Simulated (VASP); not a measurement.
Input:

```yaml
crystal:
  lattice:
    - [1.47968, -2.56288, 0.00000]
    - [1.47968, 2.56288, 0.00000]
    - [0.00000, 0.00000, 3.27135]
  atoms:
    - { symbol: Al, position: [0.00000, 0.00000, 0.00000] }
    - { symbol: B, position: [0.33333, 0.66667, 0.50000] }
    - { symbol: B, position: [0.66667, 0.33333, 0.50000] }
```

Calculation: MS2 meta-GGA, VASP's PBE PAW potentials (set 64) (plane waves; VASP). Numerical set-up: 520 eV cut-off, 12×12×9 Γ-centred mesh, first-order Methfessel-Paxton smearing of 0.10 eV, potentials Al B.

Predict the energy per atom (σ→0), pressure, band gap (on the k-mesh) with the smallest direct gap where there is one.

```json
{
  "band gap (on the k-mesh)": "none (metal, semimetal or under 0.01 eV)",
  "energy per atom (σ→0)": "-8.095 eV/atom",
  "pressure": "5.89 GPa"
}
```

The compound is AlB2 in the AlB2 type structure. This cell is one point of a volume scan, at 0.97 of the reference volume. The electron count is odd and the run is not spin-polarised, which forces a metal.
